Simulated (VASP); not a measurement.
BaZrO₃ (cubic perovskite) is relaxed at rising pressure, each step from the one before. Symmetry mostly holds the structure type, and other phases were not tried. The mesh follows the cell, and a change of mesh leaves a small step in the series.

Consider the following.

```
BaZrO3
1.0
    4.19000     0.00000     0.00000
    0.00000     4.19000     0.00000
    0.00000     0.00000     4.19000
Ba Zr O
1 1 3
Direct
  0.00000   0.00000   0.00000
  0.50000   0.50000   0.50000
  0.50000   0.00000   0.50000
  0.00000   0.50000   0.50000
  0.50000   0.50000   0.00000
```

All values below come from PBEsol GGA, VASP's PBE PAW potentials (set 64) (plane waves; VASP 6.6.1). Settings: 620 eV cut-off, 5×5×5 Γ-centred mesh, Gaussian smearing of 0.050 eV, potentials Ba_sv Zr_sv O.

```csv
P (GPa),V (Å³/atom),H − H(0) (eV/atom),space group,k-mesh
0,14.71,0.000,Pm-3m,5×5×5
5,___,___,Pm-3m,6×6×6
10,13.93,0.894,Pm-3m,6×6×6
20,13.32,1.745,Pm-3m,6×6×6
30,12.83,2.561,Pm-3m,6×6×6
45,___,___,Pm-3m,6×6×6
```

Task: Fill in the missing entries.

Result: 
- 45, V (Å³/atom): 12.24
- 45, H − H(0) (eV/atom): 3.735
- 5, V (Å³/atom): 14.29
- 5, H − H(0) (eV/atom): 0.453

Pressures at which the relaxation failed are left out.

The compound is BaZrO3 in the cubic perovskite structure. The cell was relaxed at this level at each pressure; at 0 GPa the starting cell already met the stopping criterion.
